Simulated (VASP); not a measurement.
# YbGeBH (a cell with a defect) in VASP: further runs

One crystal, YbGeBH (a cell with a defect), is run at these levels: PBE+U, revPBE+U; tasks: single point.

Program: VASP 6.6.1. These are calculated values, not measurements. Logs are shortened: lines on timing, memory, paths and dates and some standing lists are left out, and cuts for length are marked.

**1. The crystal as given**

The cell holds a defect, 4 atoms: a = 3.997 Å, b = 3.959 Å, c = 4.277 Å, α = 91.35°, β = 91.89°, γ = 58.68°.

The cell was built by a generator and needn't be a form met in nature.

**2. Single point, PBE+U, collinear spin, zero start**

INCAR reads:

```
PREC = Accurate ; ENCUT = 520
EDIFF = 1E-7 ; ISMEAR = -1
SIGMA = 0.1 ; LREAL = False
LASPH = True ; NELM = 150
ALGO = Normal ; ISIF = 2
LWAVE = False ; LCHARG = False
ISPIN = 2 ; MAGMOM = 0 0 0 0
LORBIT = 11 ; LMAXMIX = 6
LDAU = True ; LDAUTYPE = 2
LDAUL = -1 -1 -1 3 ; LDAUU = 0 0 0 3.12
LDAUJ = 0 0 0 0 ; LDAUPRINT = 1
GGA = PE ; NBANDS = 33
```

KPOINTS reads:

```
Automatic mesh
0
Gamma
  5 5 4
  0 0.5 0.5
```

POSCAR reads:

```
YbGeBH
1.0
    1.9681710000      3.4782240000     -0.0632520000
   -1.9306250000      3.4565470000     -0.0448000000
   -0.0213350000     -0.0721320000      4.2759650000
B H Ge Yb
1 1 1 1
Direct
    0.6502150000      0.6881860000      0.5493520000
    0.6887940000      0.6817220000      0.9175710000
    0.3523700000      0.3465350000      0.4504580000
    0.9879120000      0.0042550000      0.0235580000
```

Potentials or basis: VASP PAW PBE potentials, release 64 (B, H, Ge_d, Yb).

Run with:

```sh
cat potpaw_PBE.64/B/POTCAR potpaw_PBE.64/H/POTCAR potpaw_PBE.64/Ge_d/POTCAR potpaw_PBE.64/Yb/POTCAR > POTCAR
mpirun -np 1 vasp_std > vasp.out
```

OUTCAR:

```text
PREC = Accurate
   ENCUT = 520
   EDIFF = 1E-7
   ISMEAR = -1
   LREAL = False
   LASPH = True
   NELM = 150
   ISIF = 2
   ISPIN = 2
   LORBIT = 11
   GGA = PE

 ion  position               nearest neighbor table
   1  0.650  0.688  0.549-   3 2.24   3 2.28   3 2.45
   2  0.689  0.682  0.918-   4 2.19   4 2.35
   3  0.352  0.347  0.450-   1 2.24   1 2.28   1 2.45   4 2.87   4 2.89   4 3.01   4 3.23   4 3.30

   4  0.988  0.004  0.024-   2 2.19   2 2.35   3 2.87   3 2.89   3 3.01   3 3.23   3 3.30

  LATTYP: Found a triclinic cell.
 ALAT       =     6.8320776000
 B/A-ratio  =     0.5706755913
 C/A-ratio  =     1.1752164955
 COS(alpha) =     0.0043142876
 COS(beta)  =     0.4333740773
 COS(gamma) =     0.8616201824

  Lattice vectors:

 A1 = (  -5.8669670000,  -3.4999010000,   0.0817040000)
 A2 = (  -3.8987960000,  -0.0216770000,   0.0184520000)
 A3 = (  -0.0162110000,  -6.8626390000,  -4.1679130000)

Analysis of symmetry for initial positions (statically):
=====================================================================
 Subroutine PRICEL returns:
 Original cell was already a primitive cell.

 Routine SETGRP: Setting up the symmetry group for a
 triclinic supercell.

 Subroutine GETGRP returns: Found  1 space group operations
 (whereof  1 operations were pure point group operations)
 out of a pool of  2 trial point group operations.

The static configuration has the point symmetry C_1 .

Analysis of symmetry for dynamics (positions and initial velocities):
=====================================================================
 Subroutine PRICEL returns:
 Original cell was already a primitive cell.

 Routine SETGRP: Setting up the symmetry group for a
 triclinic supercell.

 Subroutine GETGRP returns: Found  1 space group operations
 (whereof  1 operations were pure point group operations)
 out of a pool of  2 trial point group operations.

The dynamic configuration has the point symmetry C_1 .

Analysis of structural, dynamic, and magnetic symmetry:
=====================================================================
 Subroutine PRICEL returns:
 Original cell was already a primitive cell.

 Routine SETGRP: Setting up the symmetry group for a
 triclinic supercell.

 Subroutine GETGRP returns: Found  1 space group operations
 (whereof  1 operations were pure point group operations)
 out of a pool of  2 trial point group operations.

The overall configuration has the point symmetry C_1 .

 Subroutine INISYM returns: Found  1 space group operations
 (whereof  1 operations are pure point group operations),
 and found     1 'primitive' translations

----------------------------------------------------------------------------------------

                                     Primitive cell

  volume of cell :      57.7869

  direct lattice vectors                    reciprocal lattice vectors
     1.968171000  3.478224000 -0.063252000     0.255712517  0.142873831  0.003686046
    -1.930625000  3.456547000 -0.044800000    -0.257293482  0.145612168  0.001172587
    -0.021335000 -0.072132000  4.275965000     0.001086908  0.003639057  0.233932149

  length of vectors
     3.996966361  3.959423834  4.276626578     0.292942674  0.295642038  0.233962977

  position of ions in fractional coordinates (direct lattice)
     0.650215000  0.688186000  0.549352000
     0.688794000  0.681722000  0.917571000
     0.352370000  0.346535000  0.450458000
[... 89 lines left out ...]
   TEBEG  =    0.0;   TEEND  =   0.0 temperature during run
   PSTRESS=    0.0 pullay stress
   NELECT =      42.0000    total number of electrons
   NUPDOWN=      -1.0000    fix difference up-down
   EMIN   =  10.00;   EMAX   =-10.00  energy-range for DOS
   EFERMI =   0.00;   METHOD = LEGACY
   ISMEAR =    -1;   SIGMA  =   0.10  broadening in eV -4-tet -1-fermi 0-gaus
   EFERMI_NEDOS =   21; number of points for ismear=-14 and -15
   IALGO  =     38    algorithm
   IMIX   =      4    mixing-type and parameters
     AMIX     =   0.40;   BMIX     =  1.00
     AMIX_MAG =   1.60;   BMIX_MAG =  1.00
  volume/ion in A,a.u.               =      14.45        97.49
  Fermi-wavevector in a.u.,A,eV,Ry     =   1.471910  2.781507 29.477297  2.166520
  Thomas-Fermi vector in A             =   2.586989
   LORBIT       =     11    0 simple, 1 ext, 2 COOP (PROOUT), +10 PAW based schemes
 LDA+U is selected, type is set to LDAUTYPE =  2
   angular momentum for each species LDAUL =    -1   -1   -1    3
   U (eV)           for each species LDAUU =   0.0  0.0  0.0  3.1
   J (eV)           for each species LDAUJ =   0.0  0.0  0.0  0.0
   GGA     = PE    functional components
   LHFCALC =     F    Hartree Fock is set to
   AEXX    =    0.0000 exact exchange contribution
   IVDW    =     0    specifies the selected vdW correction
   LEPSILON=     F    determine dielectric tensor
   LRPA    =     F    only Hartree local field effects (RPA)
 spin polarized calculation
  energy-cutoff  :      520.00
  volume of cell :       57.79
 maximum number of plane-waves:      1570
 NGX is ok and might be reduce to    30
   NGX = 15   NGY = 15   NGZ = 15

 number of electron      41.9999998 magnetization       0.0005261

atom =   4  type =  4  l = 3

 onsite density matrix

spin component  1

  0.9750  0.0003 -0.0035  0.0006 -0.0001 -0.0012 -0.0002
  0.0003  0.9750 -0.0004 -0.0005  0.0026 -0.0003 -0.0006
 -0.0035 -0.0004  0.9785 -0.0000  0.0004  0.0036  0.0007
  0.0006 -0.0005 -0.0000  0.9825 -0.0004 -0.0014  0.0001
 -0.0001  0.0026  0.0004 -0.0004  0.9771 -0.0002 -0.0003
 -0.0012 -0.0003  0.0036 -0.0014 -0.0002  0.9791 -0.0000
 -0.0002 -0.0006  0.0007  0.0001 -0.0003 -0.0000  0.9845

spin component  2

  0.9751  0.0003 -0.0034  0.0006 -0.0001 -0.0012 -0.0002
  0.0003  0.9750 -0.0004 -0.0005  0.0026 -0.0003 -0.0006
 -0.0034 -0.0004  0.9785  0.0000  0.0004  0.0036  0.0007
  0.0006 -0.0005  0.0000  0.9825 -0.0005 -0.0014  0.0001
 -0.0001  0.0026  0.0004 -0.0005  0.9771 -0.0002 -0.0003
 -0.0012 -0.0003  0.0036 -0.0014 -0.0002  0.9791 -0.0000
 -0.0002 -0.0006  0.0007  0.0001 -0.0003 -0.0000  0.9845

 occupancies and eigenvectors

  o =  0.9726  v = -0.7770  0.0068 -0.5890  0.0757  0.0538  0.2004  0.0242  0.0000  0.0000  0.0000  0.0000  0.0000  0.0000  0.0000      0.0000  0.0000  0.0000  0.0000  0.0000  0.0000  0.0000  0.0000  0.0000  0.0000  0.0000  0.0000  0.0000  0.0000
  o =  0.9727  v =  0.0000  0.0000  0.0000  0.0000  0.0000  0.0000  0.0000 -0.7664 -0.0024 -0.5972  0.0798  0.0605  0.2128  0.0247      0.0000  0.0000  0.0000  0.0000  0.0000  0.0000  0.0000  0.0000  0.0000  0.0000  0.0000  0.0000  0.0000  0.0000
  o =  0.9732  v = -0.0793  0.8290  0.0591  0.0158 -0.5491 -0.0236  0.0271  0.0000  0.0000  0.0000  0.0000  0.0000  0.0000  0.0000      0.0000  0.0000  0.0000  0.0000  0.0000  0.0000  0.0000  0.0000  0.0000  0.0000  0.0000  0.0000  0.0000  0.0000
  o =  0.9732  v =  0.0000  0.0000  0.0000  0.0000  0.0000  0.0000  0.0000  0.0880 -0.8281 -0.0501 -0.0169  0.5501  0.0202 -0.0273      0.0000  0.0000  0.0000  0.0000  0.0000  0.0000  0.0000  0.0000  0.0000  0.0000  0.0000  0.0000  0.0000  0.0000
  o =  0.9761  v = -0.5058 -0.1317  0.3881 -0.1356 -0.0586 -0.7427 -0.0527  0.0000  0.0000  0.0000  0.0000  0.0000  0.0000  0.0000      0.0000  0.0000  0.0000  0.0000  0.0000  0.0000  0.0000  0.0000  0.0000  0.0000  0.0000  0.0000  0.0000  0.0000
  o =  0.9761  v =  0.0000  0.0000  0.0000  0.0000  0.0000  0.0000  0.0000 -0.5192 -0.1319  0.3773 -0.1320 -0.0605 -0.7395 -0.0526      0.0000  0.0000  0.0000  0.0000  0.0000  0.0000  0.0000  0.0000  0.0000  0.0000  0.0000  0.0000  0.0000  0.0000
  o =  0.9787  v = -0.0453  0.5233  0.1310  0.1330  0.8220 -0.0880  0.0757  0.0000  0.0000  0.0000  0.0000  0.0000  0.0000  0.0000      0.0000  0.0000  0.0000  0.0000  0.0000  0.0000  0.0000  0.0000  0.0000  0.0000  0.0000  0.0000  0.0000  0.0000
  o =  0.9788  v =  0.0000  0.0000  0.0000  0.0000  0.0000  0.0000  0.0000 -0.0482  0.5244  0.1322  0.1357  0.8204 -0.0890  0.0763      0.0000  0.0000  0.0000  0.0000  0.0000  0.0000  0.0000  0.0000  0.0000  0.0000  0.0000  0.0000  0.0000  0.0000
  o =  0.9819  v = -0.2071 -0.1129  0.4497  0.7871 -0.0910  0.2736 -0.1984  0.0000  0.0000  0.0000  0.0000  0.0000  0.0000  0.0000      0.0000  0.0000  0.0000  0.0000  0.0000  0.0000  0.0000  0.0000  0.0000  0.0000  0.0000  0.0000  0.0000  0.0000
  o =  0.9820  v =  0.0000  0.0000  0.0000  0.0000  0.0000  0.0000  0.0000 -0.2046 -0.1138  0.4482  0.7880 -0.0936  0.2739 -0.1991      0.0000  0.0000  0.0000  0.0000  0.0000  0.0000  0.0000  0.0000  0.0000  0.0000  0.0000  0.0000  0.0000  0.0000
  o =  0.9842  v =  0.2221 -0.0503 -0.3671  0.5484 -0.0852 -0.4657  0.5371  0.0000  0.0000  0.0000  0.0000  0.0000  0.0000  0.0000      0.0000  0.0000  0.0000  0.0000  0.0000  0.0000  0.0000  0.0000  0.0000  0.0000  0.0000  0.0000  0.0000  0.0000
  o =  0.9842  v =  0.0000  0.0000  0.0000  0.0000  0.0000  0.0000  0.0000  0.2227 -0.0519 -0.3636  0.5452 -0.0861 -0.4617  0.5456      0.0000  0.0000  0.0000  0.0000  0.0000  0.0000  0.0000  0.0000  0.0000  0.0000  0.0000  0.0000  0.0000  0.0000
  o =  0.9849  v = -0.1998 -0.0793  0.3805 -0.1939 -0.0295  0.3290  0.8138  0.0000  0.0000  0.0000  0.0000  0.0000  0.0000  0.0000      0.0000  0.0000  0.0000  0.0000  0.0000  0.0000  0.0000  0.0000  0.0000  0.0000  0.0000  0.0000  0.0000  0.0000
  o =  0.9849  v =  0.0000  0.0000  0.0000  0.0000  0.0000  0.0000  0.0000 -0.2037 -0.0790  0.3846 -0.1985 -0.0295  0.3337  0.8079      0.0000  0.0000  0.0000  0.0000  0.0000  0.0000  0.0000  0.0000  0.0000  0.0000  0.0000  0.0000  0.0000  0.0000

 number of electron      41.9999998 magnetization      -0.0003194

 Free energy of the ion-electron system (eV)
  ---------------------------------------------------
  ext. energy  EPLUGINS =         0.00000000
  ---------------------------------------------------
  free energy    TOTEN  =       -18.11665845 eV

  energy without entropy =      -18.09207202  energy(sigma->0) =      -18.10436524

 E-fermi :   4.3005     XC(G=0): -10.9225

 val. band max:        4.1872195089   @ k =  -0.0000  -0.1000   0.3750
 cond. band min:       4.3898538542   @ k =   0.0000   0.1000   0.3750
 fundamental gap:      0.2026343452
 Fermi energy:         4.3004723050

 spin component 1

 k-point     1 :       0.0000    0.1000    0.1250
  band No.  band energies     occupation
      1     -46.5766      1.00000
      2     -20.3325      1.00000
      3     -20.3287      1.00000
      4     -20.2779      1.00000
      5     -20.2650      1.00000
      6     -20.2565      1.00000
[... 1721 lines left out ...]
     32      15.6579      0.00000
     33      16.3944      0.00000

 [... further k-points ...]

------------------------ aborting loop because EDIFF is reached ----------------------------------------

  FORCE on cell =-STRESS in cart. coord.  units (eV):
  Direction    XX          YY          ZZ          XY          YZ          ZX
  --------------------------------------------------------------------------------------
  -------------------------------------------------------------------------------------
  Total       -3.4285022     -4.7067669     -2.2270316      0.3769332      0.0843088      0.0725317
  in kB      -95.0572735   -130.4979293    -61.7457823     10.4506997      2.3375126      2.0109848
  external PRESSURE =     -95.7669950 kB  Pullay stress =       0.0000000 kB

 VOLUME and BASIS-vectors are now :
 -----------------------------------------------------------------------------
  energy-cutoff  :      520.00
  volume of cell :       57.79
      direct lattice vectors                 reciprocal lattice vectors
     1.968171000  3.478224000 -0.063252000     0.255712517  0.142873831  0.003686046
    -1.930625000  3.456547000 -0.044800000    -0.257293482  0.145612168  0.001172587
    -0.021335000 -0.072132000  4.275965000     0.001086908  0.003639057  0.233932149

 POSITION                                       TOTAL-FORCE (eV/Angst)
 -----------------------------------------------------------------------------------
     -0.06062      4.60071      2.27705         0.440822      0.505490      1.802719
      0.01994      4.68600      3.84939        -0.103755     -0.358044     -1.468094
      0.01488      2.39094      1.88833        -0.425951     -0.657642      0.492748
      1.93566      3.44919      0.03806         0.088885      0.510196     -0.827373
 -----------------------------------------------------------------------------------
    total drift:                               -0.000083     -0.000617     -0.000979

  FREE ENERGIE OF THE ION-ELECTRON SYSTEM (eV)
  ---------------------------------------------------
  free  energy   TOTEN  =       -18.1166584467 eV

  energy  without entropy=      -18.0920720236  energy(sigma->0) =      -18.10436524

 total charge

# of ion       s       p       d       f       tot
--------------------------------------------------
    1        0.643   0.913   0.000   0.000   1.556
    2        0.520   0.013   0.000   0.000   0.533
    3        1.101   1.281  10.012   0.000  12.394
    4        2.100   6.033   0.403  13.695  22.230
--------------------------------------------------
tot          4.364   8.239  10.415  13.695  36.713

 magnetization (x)

# of ion       s       p       d       f       tot
--------------------------------------------------
    1        0.000   0.000   0.000   0.000   0.000
    2       -0.000   0.000   0.000   0.000  -0.000
    3       -0.000  -0.000   0.000   0.000  -0.000
    4       -0.000  -0.000   0.000  -0.000  -0.000
--------------------------------------------------
tot         -0.000  -0.000   0.000  -0.000  -0.000
```

Wall time 3.5 min (1 thread of Intel Xeon 6975P-C (Granite Rapids), shared host); peak memory 0.34 GiB.

What came out:

```
Free energy                                           : -18.1167 eV
Pressure                                              : -9.6 GPa
Largest force                                         : 1.923 eV/Å
Band gap on the k mesh                                : none (metal or under the smearing width)
Net moment                                            : 0.00 μB per cell
Valence electrons inside the program's atomic spheres : B 1.56; H 0.53; Ge 12.39; Yb 22.23
```

Forces on the atoms (eV/Å):
```
B    0.441  0.505  1.803
H   -0.104 -0.358 -1.468
Ge  -0.426 -0.658  0.493
Yb   0.089  0.510 -0.827
```

Eigenvalues of the final occupation matrices:
| site | spin | trace | eigenvalues |
| --- | --- | --- | --- |
| site 4 f | 1 | 6.85 | 0.97 0.97 0.98 0.98 0.98 0.98 0.98 |
| site 4 f | 2 | 6.85 | 0.97 0.97 0.98 0.98 0.98 0.98 0.98 |

Caveat: the k mesh is coarse (spacing up to 0.37 Å⁻¹), so the values aren't converged; spin-orbit coupling is left out, which moves the levels of the heavy elements.

**3. Single point, PBE+U, collinear spin, zero start**

INCAR reads:

```
SYSTEM = YbGeBH
PREC = Accurate
ENCUT = 520
EDIFF = 1E-7
ISMEAR = -1
SIGMA = 0.1
LREAL = .FALSE.
LASPH = .TRUE.
NELM = 150
ALGO = Normal
ISIF = 2
LWAVE = .FALSE.
LCHARG = .FALSE.
ISPIN = 2
MAGMOM = 0 0 0 0
LORBIT = 11
LMAXMIX = 6
LDAU = .TRUE.
LDAUTYPE = 2
LDAUL = -1 -1 -1 3
LDAUU = 0 0 0 8
LDAUJ = 0 0 0 0
LDAUPRINT = 1
GGA = PE
ISYM = 0
NBANDS = 33
```

KPOINTS is that of step 2.

POSCAR is that of step 2.

Potentials or basis: VASP PAW PBE potentials, release 64 (B, H, Ge_d, Yb).

Run with:

```sh
cat potpaw_PBE.64/B/POTCAR potpaw_PBE.64/H/POTCAR potpaw_PBE.64/Ge_d/POTCAR potpaw_PBE.64/Yb/POTCAR > POTCAR
mpirun -np 1 vasp_std > vasp.out
```

Wall time 2.4 min (1 thread of Intel Xeon 6975P-C (Granite Rapids), shared host); peak memory 0.33 GiB.

Results (log left out):

```yaml
Free_energy: -17.5795 eV
Pressure: -8.8 GPa
Largest_force: 2.146 eV/Å
Band_gap_on_the_k_mesh: none (metal or under the smearing width)
Net_moment: 0.00 μB per cell
Valence_electrons_inside_the_program's_atomic_spheres: B 1.56; H 0.53; Ge 12.39; Yb 22.35
```

Forces in eV/Å, atoms in the order of the input:
```
B    0.459  0.575  2.016
H   -0.111 -0.369 -1.575
Ge  -0.448 -0.724  0.391
Yb   0.099  0.517 -0.832
```

Stress tensor (GPa, compression positive):
```
 -8.80   1.04   0.34
  1.04 -12.83   0.37
  0.34   0.37  -4.82
```

Levels at points of the mesh, in eV from the Fermi level:
Spin up:
```
           k point  band 17  band 18  band 19  band 20  band 21  band 22  band 23  band 24  band 25  band 26
(0.00, 0.10, 0.12)    -1.73    -1.69    -1.66    -1.46    -0.82     0.62     2.08     2.90     3.64     4.54
```
Spin down:
```csv
k point,band 19,band 20,band 21,band 22,band 23,band 24
"(0.00, 0.10, 0.12)",-1.66,-1.46,-0.82,0.62,2.08,2.90
```

Eigenvalues of the final occupation matrices:
```
    site  spin  trace                         eigenvalues
site 4 f     1   6.92  0.98 0.98 0.99 0.99 0.99 0.99 0.99
site 4 f     2   6.92  0.98 0.98 0.99 0.99 0.99 0.99 0.99
```

Caveat: the k mesh is coarse (spacing up to 0.37 Å⁻¹), so the values aren't converged; spin-orbit coupling is left out, which moves the levels of the heavy elements. The state reached can hang on the start; a lower one may exist.

**4. Single point, revPBE+U, collinear spin, zero start**

INCAR reads:

```
PREC = Accurate ; ENCUT = 520
EDIFF = 1E-7 ; ISMEAR = -1
SIGMA = 0.1 ; LREAL = False
LASPH = True ; NELM = 150
ALGO = Fast ; ISIF = 2
LWAVE = False ; LCHARG = False
ISPIN = 2 ; MAGMOM = 0 0 0 0
LORBIT = 11 ; LMAXMIX = 6
LDAU = True ; LDAUTYPE = 2
LDAUL = -1 -1 -1 3 ; LDAUU = 0 0 0 3.12
LDAUJ = 0 0 0 0 ; LDAUPRINT = 1
GGA = RE ; NBANDS = 33
```

KPOINTS is that of step 3.

POSCAR is that of step 3.

Run with:

```sh
cat potpaw_PBE.64/B/POTCAR potpaw_PBE.64/H/POTCAR potpaw_PBE.64/Ge_d/POTCAR potpaw_PBE.64/Yb/POTCAR > POTCAR
mpirun -np 1 vasp_std > vasp.out
```

Run time: 13 min. Hardware: 1 thread of Intel Xeon 6975P-C (Granite Rapids), shared host; peak memory 0.34 GiB.

It converged, with:

* Free energy: -17.3080 eV
* Pressure: -9.1 GPa
* Largest force: 1.943 eV/Å
* Band gap on the k mesh: none (metal or under the smearing width)
* Net moment: 0.00 μB per cell
* Valence electrons inside the program's atomic spheres: B 1.56; H 0.54; Ge 12.40; Yb 22.27

Forces in eV/Å, atoms in the order of the input:
```
B    0.458  0.522  1.815
H   -0.106 -0.363 -1.475
Ge  -0.441 -0.682  0.515
Yb   0.089  0.522 -0.855
```

Stress tensor (GPa, compression positive):
```
 -9.02   1.04   0.26
  1.04 -12.55   0.30
  0.26   0.30  -5.61
```

Levels at points of the mesh, in eV from the Fermi level:
Spin up:
| k point | band 17 | band 18 | band 19 | band 20 | band 21 | band 22 | band 23 | band 24 | band 25 | band 26 |
| --- | --- | --- | --- | --- | --- | --- | --- | --- | --- | --- |
| (0.00, 0.10, 0.12) | -0.85 | -0.81 | -0.78 | -0.74 | -0.54 | 2.39 | 2.65 | 3.40 | 4.17 | 4.73 |
Spin down:
```csv
k point,band 18,band 19,band 20,band 21,band 22,band 23,band 24,band 25
"(0.00, 0.10, 0.12)",-0.81,-0.78,-0.74,-0.54,2.27,2.65,3.40,4.17
```

Eigenvalues of the final occupation matrices:
| site | spin | trace | eigenvalues |
| --- | --- | --- | --- |
| site 4 f | 1 | 6.85 | 0.97 0.97 0.98 0.98 0.98 0.98 0.99 |
| site 4 f | 2 | 6.85 | 0.97 0.97 0.98 0.98 0.98 0.98 0.99 |

Caveat: the k mesh is coarse (spacing up to 0.37 Å⁻¹), so the values aren't converged; the PAW data sets were made with another functional, which shifts forces and pressure a little; spin-orbit coupling is left out, which moves the levels of the heavy elements.

(Continued in part 2 of 2.)
